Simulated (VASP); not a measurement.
# K(110): what the settings do to the work function, part 2 of 2

How far does the level below the vacuum of K(110) depend on the numerical settings, and how far on the functional?

VASP 6.6.1, plane waves and PAW; the level of theory is named at each step.

So far, highest filled level below the vacuum (eV): step 2 (the base run, PBE) 2.37; step 11 (a lower cutoff, ENCUT 210, PBE) 2.37; step 13 (another smearing width, SIGMA 0.02, PBE) 2.38; step 14 (another smearing width, SIGMA 0.4, PBE) 2.37; step 16 (another level, functional LDA, disp none) 2.51.

## (17) Another level, functional PBEsol, disp none

This step: PBEsol; plane waves and PAW (K_pv) (VASP 6.6.1).

INCAR

```
SYSTEM = K
PREC = Normal
ENCUT = 350
EDIFF = 1E-06
NELM = 120
ISMEAR = 1
SIGMA = 0.1
LREAL = .FALSE.
ALGO = Normal
GGA = PS
NBANDS = 31
LORBIT = 11
LWAVE = .FALSE.
LCHARG = .FALSE.
KPAR = 4
IDIPOL = 3
LDIPOL = .TRUE.
DIPOL = 0.5 0.5 0.5
LVHAR = .TRUE.
LVACPOTAV = .TRUE.
```

POSCAR

```
K
1.0
    3.6981684656     -2.6150000000      0.0000000000
    3.6981684656      2.6150000000      0.0000000000
    0.0000000000      0.0000000000     40.1890107936
K
7
Direct
    0.0000000000      0.0000000000      0.2239418145
    0.5000000000      0.5000000000      0.3159612097
    0.0000000000      0.0000000000      0.4079806048
    0.5000000000      0.5000000000      0.5000000000
    0.0000000000      0.0000000000      0.5920193952
    0.5000000000      0.5000000000      0.6840387903
    0.0000000000      0.0000000000      0.7760581855
```

KPOINTS

```
Automatic mesh
0
Gamma
6 6 1
0 0 0
```

Potentials, in the order of the species: K_pv (PBE family, release 64).

Command:

```sh
$ mpirun -np 4 vasp_std
```

The job ended after 89 s (4 MPI ranks of AMD EPYC 7R43, shared host; peak memory 1.5 GiB; 5.9 min of CPU time).

The PAW data sets were made with PBE, which is usual practice but a small mismatch for other functionals.

Against the base run its depth below the vacuum changes by +0.02 eV.

## (18) Another level, functional RPBE, disp none

This step: RPBE; plane waves and PAW (K_pv) (VASP 6.6.1).

Changes to INCAR since step 17:

```diff
@@ -9,3 +9,3 @@
 ALGO = Normal
-GGA = PS
+GGA = RP
 NBANDS = 31
```

POSCAR is that of step 17.

KPOINTS is that of step 17.

Command:

```sh
$ mpirun -np 4 vasp_std
```

It took 89 s on 4 MPI ranks; peak memory 1.5 GiB.

Against the base run its depth below the vacuum changes by -0.08 eV.

## (19) Another level, functional optB88-vdW, disp nonlocal

This step: optB88-vdW; plane waves and PAW (K_pv) (VASP 6.6.1).

Changes to INCAR since step 18:

```diff
@@ -9,3 +9,8 @@
 ALGO = Normal
-GGA = RP
+GGA = BO
+AGGAC = 0
+LUSE_VDW = .TRUE.
+PARAM1 = 0.1833333333
+PARAM2 = 0.22
+LASPH = .TRUE.
 NBANDS = 31
```

POSCAR is that of step 18.

KPOINTS is that of step 18.

Command:

```sh
$ mpirun -np 4 vasp_std
```

The job ended after 7.5 min (4 MPI ranks; peak memory 3.6 GiB; 30 min of CPU time).

Against the base run its depth below the vacuum changes by +0.15 eV.

## (20) Another level, functional r2SCAN, disp none

This step: r2SCAN; plane waves and PAW (K_pv) (VASP 6.6.1).

Changes to INCAR since step 19:

```diff
@@ -9,7 +9,3 @@
 ALGO = Normal
-GGA = BO
-AGGAC = 0
-LUSE_VDW = .TRUE.
-PARAM1 = 0.1833333333
-PARAM2 = 0.22
+METAGGA = R2SCAN
 LASPH = .TRUE.
```

POSCAR is that of step 19.

KPOINTS is that of step 19.

Command:

```sh
$ mpirun -np 4 vasp_std
```

Wall time 5.2 min (4 MPI ranks); peak memory 1.6 GiB.

Against the base run its depth below the vacuum changes by -0.01 eV.

## (21) Side by side

Times are for 4 MPI ranks of AMD EPYC 7R43, shared host. Results by setting:

```
no.  functional  highest filled level below the vacuum (eV)     time  memory (GiB)
  1         LDA                                       2.508     76 s           1.2
  2      PBEsol                                       2.394     89 s           1.5
  3        RPBE                                       2.296     89 s           1.5
  4  optB88-vdW                                       2.522  7.5 min           3.6
  5      r2SCAN                                       2.359  5.2 min           1.6
```

## (22) All runs together

This step: slab, study of settings, base PBE; plane waves and PAW (VASP 6.6.1).

No new run; the numbers come from the runs before.

This step gave:

| Quantity | Value |
| --- | --- |
| highest filled level below the vacuum | 2.373 eV |

Energies of other functionals are not comparable and are left out. All runs:

```
change from the base run  level below the vacuum (eV)  shift (eV)  energy change (meV/atom)  core seconds
                    base                        2.373           0                         0           364
              mesh 3 x 3                        2.349      -0.024                       -42           104
              mesh 3 x 3                        2.349      -0.024                       -42           112
              mesh 9 x 9                        2.376       0.003                      -6.8           508
              vacuum 5 A                            -           -                     -17.7           152
              vacuum 8 A                            -           -                      -1.3           256
             vacuum 24 A                        2.375       0.002                         0           400
           cutoff 210 eV                        2.374       0.001                      -0.1           144
           cutoff 280 eV                        2.374       0.001                      -0.1           248
        smearing 0.02 eV                        2.379       0.006                       0.2           332
         smearing 0.4 eV                        2.369      -0.004                      -0.7           344
                     LDA                        2.508       0.134                         -           304
                  PBEsol                        2.394        0.02                         -           356
                    RPBE                        2.296      -0.077                         -           356
              optB88-vdW                        2.522       0.149                         -          1792
                  r2SCAN                        2.359      -0.014                         -          1236
```

## (23) Results

```
highest filled level below the vacuum : 2.37 eV
```

**Reading.** The base run puts the highest filled level 2.37 eV below the vacuum at the upper face. Among the meshes tried the largest shift is -0.02 eV (mesh 3 x 3, at 0.29 times the cost). The vacuum widths shift it by about 0.01 eV or less. The lower cutoffs shift it by about 0.01 eV or less. The smearing widths shift it by about 0.01 eV or less. With vacuum 5 A and vacuum 8 A no flat vacuum forms, so no level is given there, and the line on vacuum widths holds for the others alone. The functionals span 0.23 eV, from RPBE to optB88-vdW. The program warns that it found no field-free region at its default tolerance, also in runs whose level could not be checked against a flat part of the potential; that adds doubt to those levels. The thickness of the slab was not varied, and the small cell can't reconstruct. Costs come from a shared host, and the base run also writes a finer density of states, so small ratios mean little. All runs hold the atoms as cut and share one family of PAW data sets, so relaxation and each functional's own lattice are left out. LASPH is on in the runs with optB88-vdW and r2SCAN and off in those with LDA, PBE, PBEsol and RPBE, so these rows differ in more than the functional.

[Lines on the potential files, build, host, timing and source positions are cut from VASP's logs without a mark.]

[Logs are printed without paths, hosts, clocks, repeated set-up lines and the standing remarks that a program may print on its own settings, such as how far it seeks lower states.]

[Hosts, paths, dates, database ids (printed as entryN), source tags and the programs' standing remarks are cut or masked in the printed files.]

[Runs that stopped without an error message from VASP are left out.]

[In band tables of VASP the shares of atoms and orbitals are scaled to a sum of 1 inside the atoms' spheres.]
